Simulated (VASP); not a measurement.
# LaBr3 (Pm-3m) in VASP: notebook

LaBr3 is run at these levels: PBE; tasks: relaxation of cell and atoms, single point.

Everything below comes from runs of VASP 6.6.1. Logs are shortened: lines on timing, memory, paths and dates and some standing lists are left out, and cuts for length are marked.

### 1 The cell of the first run

Symmetry: Pm-3m, No. 221, cubic system. The conventional cell has a = 5.020 Å, b = 5.020 Å, c = 5.020 Å, α = 90.00°, β = 90.00°, γ = 90.00°. La (site symmetry m-3m) has 12 Br at 3.55 Å within 4.7 Å. Within 4.7 Å of Br (site symmetry 4/mmm) lie 4 La at 3.55 Å and 8 Br at 3.55 Å.

The cell was generated, and may not be a known phase.

### 2 Relaxation of cell and atoms, PBE

Contents of INCAR:

```
SYSTEM = LaBr3
PREC     = Accurate       ! precision mode
ENCUT    = 500            ! plane-wave cutoff, eV
EDIFF    = 1E-7           ! SCF threshold, eV
ISMEAR   = 0              ! smearing method
SIGMA    = 0.1            ! smearing width, eV
LREAL    = .False.        ! projectors in reciprocal space
LASPH    = .True.         ! aspherical terms in the spheres
NELM     = 200            ! most SCF steps
ALGO     = Normal         ! electronic algorithm
ISIF     = 3              ! what is computed and relaxed
LWAVE    = .False.        ! write WAVECAR
LCHARG   = .False.        ! write CHGCAR
GGA      = PE             ! functional
IBRION   = 2              ! ionic algorithm
NSW      = 90             ! ionic steps
EDIFFG   = -0.04          ! ionic threshold
GGA_COMPAT= .False.      
NELMIN   = 4            
LMAXMIX  = 6              ! l up to which the mixer works
```

Contents of KPOINTS:

```
regular mesh
0
Gamma
  4 4 4
  0 0 0
```

Contents of POSCAR:

```
LaBr3
1.0
    5.0198650200      0.0000000000      0.0000000000
    0.0000000000      5.0198650200      0.0000000000
    0.0000000000      0.0000000000      5.0198650200
La Br
1 3
Direct
    0.0000000000      0.0000000000      0.0000000000
    0.0000000000      0.5000000000      0.5000000000
    0.5000000000      0.0000000000      0.5000000000
    0.5000000000      0.5000000000      0.0000000000
```

Potentials or basis: VASP PAW PBE potentials, release 64 (La, Br).

Launch:

```sh
$ cat potpaw_PBE.64/La/POTCAR potpaw_PBE.64/Br/POTCAR > POTCAR
$ mpirun -np 1 vasp_std > vasp.out
```

OUTCAR:

```text
SYSTEM = LaBr3
   PREC = Accurate
   ENCUT = 500
   EDIFF = 1E-7
   ISMEAR = 0
   LREAL = .False.
   LASPH = .True.
   NELM = 200
   ISIF = 3
   GGA = PE
   IBRION = 2
   NSW = 90
   EDIFFG = -0.04
   NELMIN = 4

 ion  position               nearest neighbor table
   1  0.000  0.000  0.000-
   2  0.000  0.500  0.500-
   3  0.500  0.000  0.500-
   4  0.500  0.500  0.000-

  LATTYP: Found a simple cubic cell.
 ALAT       =     5.0198650200

  Lattice vectors:

 A1 = (   5.0198650200,   0.0000000000,   0.0000000000)
 A2 = (   0.0000000000,   5.0198650200,   0.0000000000)
 A3 = (   0.0000000000,   0.0000000000,   5.0198650200)

Analysis of symmetry for initial positions (statically):
=====================================================================
 Subroutine PRICEL returns:
 Original cell was already a primitive cell.

 Routine SETGRP: Setting up the symmetry group for a
 simple cubic supercell.

 Subroutine GETGRP returns: Found 48 space group operations
 (whereof 48 operations were pure point group operations)
 out of a pool of 48 trial point group operations.

The static configuration has the point symmetry O_h .

Analysis of symmetry for dynamics (positions and initial velocities):
=====================================================================
 Subroutine PRICEL returns:
 Original cell was already a primitive cell.

 Routine SETGRP: Setting up the symmetry group for a
 simple cubic supercell.

 Subroutine GETGRP returns: Found 48 space group operations
 (whereof 48 operations were pure point group operations)
 out of a pool of 48 trial point group operations.

The dynamic configuration has the point symmetry O_h .

 Subroutine INISYM returns: Found 48 space group operations
 (whereof 48 operations are pure point group operations),
 and found     1 'primitive' translations

----------------------------------------------------------------------------------------

                                     Primitive cell

[... 374 lines left out ...]
  Total       -3.6509721     -3.6509721     -3.6509721      0.0000000     -0.0000000     -0.0000000
  in kB      -46.2426784    -46.2426784    -46.2426784      0.0000000     -0.0000000     -0.0000000
  external PRESSURE =     -46.2426784 kB  Pullay stress =       0.0000000 kB

 VOLUME and BASIS-vectors are now :
 -----------------------------------------------------------------------------
  energy-cutoff  :      500.00
  volume of cell :      126.50
      direct lattice vectors                 reciprocal lattice vectors
     5.019865020  0.000000000  0.000000000     0.199208544  0.000000000  0.000000000
     0.000000000  5.019865020  0.000000000     0.000000000  0.199208544  0.000000000
     0.000000000  0.000000000  5.019865020     0.000000000  0.000000000  0.199208544

 POSITION                                       TOTAL-FORCE (eV/Angst)
 -----------------------------------------------------------------------------------
      0.00000      0.00000      0.00000         0.000000      0.000000      0.000000
      0.00000      2.50993      2.50993         0.000000      0.000000      0.000000
      2.50993      0.00000      2.50993         0.000000      0.000000      0.000000
      2.50993      2.50993      0.00000         0.000000      0.000000      0.000000
 -----------------------------------------------------------------------------------
    total drift:                                0.000000     -0.000000     -0.000000

  FREE ENERGIE OF THE ION-ELECTRON SYSTEM (eV)
  ---------------------------------------------------
  free  energy   TOTEN  =       -15.4293972459 eV

  energy  without entropy=      -15.4293958766  energy(sigma->0) =      -15.42939656

--------------------------------------- Ionic step        2  -------------------------------------------

 number of electron      32.0000000 magnetization

 Free energy of the ion-electron system (eV)
  ---------------------------------------------------
  ext. energy  EPLUGINS =         0.00000000
  ---------------------------------------------------
  free energy    TOTEN  =       -15.69400493 eV

  energy without entropy =      -15.69400493  energy(sigma->0) =      -15.69400493

 E-fermi :   5.0773     XC(G=0):  -9.4697

 val. band max:        4.6639661881   @ k =   0.5000   0.5000   0.5000
 cond. band min:       5.4859900287   @ k =   0.0000   0.0000   0.0000
 fundamental gap:      0.8220238406
 Fermi energy:         5.0772698726

 k-point     1 :       0.0000    0.0000    0.0000
  band No.  band energies     occupation
      1     -29.1450      2.00000
      2     -12.6834      2.00000
      3     -12.6834      2.00000
      4     -12.6834      2.00000
      5     -10.5231      2.00000
      6      -9.1367      2.00000
[... 219 lines left out ...]
     19       5.6313      0.00000
     20       5.7377      0.00000

------------------------ aborting loop because EDIFF is reached ----------------------------------------

  FORCE on cell =-STRESS in cart. coord.  units (eV):
  Direction    XX          YY          ZZ          XY          YZ          ZX
  --------------------------------------------------------------------------------------
  -------------------------------------------------------------------------------------
  Total       -0.0446616     -0.0446616     -0.0446616      0.0000000      0.0000000      0.0000000
  in kB       -0.6475010     -0.6475010     -0.6475010      0.0000000      0.0000000      0.0000000
  external PRESSURE =      -0.6475010 kB  Pullay stress =       0.0000000 kB

 VOLUME and BASIS-vectors are now :
 -----------------------------------------------------------------------------
  energy-cutoff  :      500.00
  volume of cell :      110.51
      direct lattice vectors                 reciprocal lattice vectors
     4.798824569  0.000000000 -0.000000000     0.208384363 -0.000000000  0.000000000
     0.000000000  4.798824569  0.000000000    -0.000000000  0.208384363  0.000000000
    -0.000000000 -0.000000000  4.798824569     0.000000000 -0.000000000  0.208384363

 POSITION                                       TOTAL-FORCE (eV/Angst)
 -----------------------------------------------------------------------------------
      0.00000      0.00000      0.00000         0.000000      0.000000      0.000000
      0.00000      2.39941      2.39941        -0.000000     -0.000000      0.000000
      2.39941     -0.00000      2.39941         0.000000     -0.000000      0.000000
      2.39941      2.39941      0.00000         0.000000      0.000000      0.000000
 -----------------------------------------------------------------------------------
    total drift:                                0.000000     -0.000000     -0.000000

  FREE ENERGIE OF THE ION-ELECTRON SYSTEM (eV)
  ---------------------------------------------------
  free  energy   TOTEN  =       -15.6940049347 eV

  energy  without entropy=      -15.6940049345  energy(sigma->0) =      -15.69400493

 reached required accuracy - stopping structural energy minimisation
```

CONTCAR:

```text
LaBr3
   1.00000000000000
     4.7988245689685005    0.0000000000000000   -0.0000000000000000
     0.0000000000000000    4.7988245689685005    0.0000000000000000
    -0.0000000000000000   -0.0000000000000000    4.7988245689685005
  La              Br
     1     3
Direct
     0.0000000000000000    0.0000000000000000    0.0000000000000000
     0.0000000000000000    0.5000000000000000    0.5000000000000000
     0.5000000000000000    0.0000000000000000    0.5000000000000000
     0.5000000000000000    0.5000000000000000    0.0000000000000000

  0.00000000E+00  0.00000000E+00  0.00000000E+00
  0.00000000E+00  0.00000000E+00  0.00000000E+00
  0.00000000E+00  0.00000000E+00  0.00000000E+00
  0.00000000E+00  0.00000000E+00  0.00000000E+00
```

Wall time 79 s (1 thread of Intel Xeon 8481C, shared host); peak memory 0.26 GiB.

What came out:

- Free energy: -15.6940 eV
- Relaxed volume: 27.63 Å³/atom
- Relaxed cell: a = 4.799 Å, b = 4.799 Å, c = 4.799 Å, α = 90.00°, β = 90.00°, γ = 90.00°
- Space group after relaxing (to 0.1 Å): Pm-3m (No. 221)
- Energy gained by relaxing: 66.2 meV/atom
- Ionic steps: 2
- Pressure after relaxing: -0.1 GPa
- Band gap on the k mesh: 0.82 eV (least direct gap 0.97 eV)

The path:
```csv
step,energy change (eV),largest force (eV/Å),pressure (GPa),volume (Å³)
1,0.0000,0.0000,-4.62,126.50
2,-0.2646,0.0000,-0.06,110.51
```

Final structure:
```
La Br
1.0
     4.79882    0.00000    0.00000
     0.00000    4.79882    0.00000
     0.00000    0.00000    4.79882
La Br
1 3
Cartesian
  0.0000 0.0000 0.0000
  0.0000 2.3994 2.3994
  2.3994 0.0000 2.3994
  2.3994 2.3994 0.0000
```

Caveat: spin-orbit coupling is left out, which moves the levels of the heavy elements. A k mesh can miss the band edges.

### 3 Relaxation of cell and atoms, PBE

This run uses another cell than the first one, of 27.53 Å³/atom.

Contents of INCAR:

```
SYSTEM = LaBr3
ALGO = Normal ; EDIFF = 1E-7
EDIFFG = -0.01 ; ENCUT = 500
GGA = PE ; GGA_COMPAT = .FALSE.
IBRION = 2 ; ISIF = 3
ISMEAR = 0 ; LASPH = .TRUE.
LCHARG = .FALSE. ; LMAXMIX = 6
LREAL = .FALSE. ; LWAVE = .FALSE.
NELM = 200 ; NELMIN = 4
NSW = 100 ; PREC = Accurate
SIGMA = 0.02
```

Contents of KPOINTS:

```
k-points
0
G
  6 6 6
  0 0 0
```

Contents of POSCAR:

```
LaBr3
1.0
    4.7932750846      0.0000000000      0.0000000000
    0.0000000000      4.7932750846      0.0000000000
    0.0000000000      0.0000000000      4.7932750846
La Br
1 3
Direct
    0.0000000000      0.0000000000      0.0000000000
    0.0000000000      0.5000000000      0.5000000000
    0.5000000000      0.0000000000      0.5000000000
    0.5000000000      0.5000000000      0.0000000000
```

Potentials or basis: VASP PAW PBE potentials, release 64 (La, Br).

Launch:

```sh
$ cat potpaw_PBE.64/La/POTCAR potpaw_PBE.64/Br/POTCAR > POTCAR
$ mpirun -np 1 vasp_std > vasp.out
```

Run time: 77 s. Hardware: 1 thread of Intel Xeon (Emerald Rapids), shared host; peak memory 0.24 GiB.

The run converged. Its results:

```yaml
Free_energy: -15.6960 eV
Relaxed_volume: 27.58 Å³/atom
Relaxed_cell: a = 4.796 Å, b = 4.796 Å, c = 4.796 Å, α = 90.00°, β = 90.00°, γ = 90.00°
Space_group_after_relaxing_to_0.1_Å: Pm-3m (No. 221)
Energy_gained_by_relaxing: 0.0 meV/atom
Ionic_steps: 2
Pressure_after_relaxing: 0.0 GPa
Band_gap_on_the_k_mesh: 0.82 eV (least direct gap 0.98 eV)
```

Final structure:
```cif
data_structure
_symmetry_space_group_name_H-M 'P 1'
_symmetry_Int_Tables_number 1
_cell_length_a 4.7960
_cell_length_b 4.7960
_cell_length_c 4.7960
_cell_angle_alpha 90.000
_cell_angle_beta 90.000
_cell_angle_gamma 90.000
_cell_volume 110.32
loop_
_atom_site_label
_atom_site_type_symbol
_atom_site_fract_x
_atom_site_fract_y
_atom_site_fract_z
_atom_site_occupancy
La1 La 0.00000 0.00000 0.00000 1
Br1 Br 0.00000 0.50000 0.50000 1
Br2 Br 0.50000 0.00000 0.50000 1
Br3 Br 0.50000 0.50000 0.00000 1
```

Levels at points of the mesh, in eV from the valence-band top:
```
           k point  band 14  band 15  band 16  band 17  band 18  band 19
(0.00, 0.00, 0.00)    -0.27    -0.27    -0.27     0.82     0.82     1.02
(0.50, 0.00, 0.00)    -1.97    -0.86    -0.86     0.94     0.99     1.01
(0.50, 0.50, 0.00)    -2.05    -1.02    -0.06     0.94     0.94     0.98
(0.50, 0.50, 0.50)    -0.91     0.00     0.00     0.98     0.98     0.98
```

Caveat: spin-orbit coupling is left out, which moves the levels of the heavy elements. A k mesh can miss the band edges.

### 4 Single point, PBE

This run uses another cell than the first one, of 27.53 Å³/atom.

Contents of INCAR:

```
  PREC = Accurate
  ENCUT = 500
  EDIFF = 1E-6
  ISMEAR = 0
  SIGMA = 0.1
  LREAL = F
  LASPH = T
  NELM = 200
  ALGO = Normal
  ISIF = 2
  LWAVE = F
  LCHARG = T
  GGA = PE
  LELF = T
  LVHAR = T
  NBANDS = 24
  GGA_COMPAT = F
  LMAXMIX = 6
```

Contents of KPOINTS:

```
regular mesh
0
Gamma
  4 4 4
```

POSCAR is that of step 3.

Launch:

```sh
$ cat potpaw_PBE.64/La/POTCAR potpaw_PBE.64/Br/POTCAR > POTCAR
$ mpirun -np 1 vasp_std > vasp.out
```

It took 26 s on 1 thread of Intel Xeon (Emerald Rapids), shared host; peak memory 0.22 GiB.

Results (log left out):

```yaml
Free_energy: -15.6931 eV
Pressure: 0.1 GPa
Band_gap_on_the_k_mesh: 0.82 eV (least direct gap 0.98 eV)
```

Levels at points of the mesh, in eV from the valence-band top:
```csv
k point,band 13,band 14,band 15,band 16,band 17,band 18,band 19,band 20
"(0.00, 0.00, 0.00)",-2.26,-0.27,-0.27,-0.27,0.82,0.82,1.02,1.09
"(0.50, 0.00, 0.00)",-2.73,-1.98,-0.86,-0.86,0.94,0.99,1.00,1.01
"(0.50, 0.50, 0.00)",-2.81,-2.05,-1.02,-0.06,0.94,0.94,0.98,1.03
"(0.50, 0.50, 0.50)",-0.91,-0.91,0.00,0.00,0.98,0.98,0.98,1.08
```

Caveat: spin-orbit coupling is left out, which moves the levels of the heavy elements.

### 5 The runs side by side

```tsv
task	cell	k mesh	smearing	gap on the mesh (eV)	pressure (GPa)	relaxed volume (Å³/atom)
relaxation of cell and atoms	relaxed from a = 5.020 Å, 4 atoms	4 × 4 × 4	gaussian 0.1 eV	0.82	-0.1	27.63
relaxation of cell and atoms	relaxed from a = 4.793 Å, 4 atoms	6 × 6 × 6	gaussian 0.02 eV	0.82	0.0	27.58
single point	a = 4.793 Å, 4 atoms	4 × 4 × 4	gaussian 0.1 eV	0.82	0.1	-
```

Alike in all rows: level PBE; potentials or basis VASP PAW PBE potentials, release 64 (La, Br); no spin polarisation; cutoff (eV) 500.

Caveats: spin-orbit coupling is left out, which moves the levels of the heavy elements.

Total energies depend on the potentials used, so only differences within one code and one set of settings carry meaning.
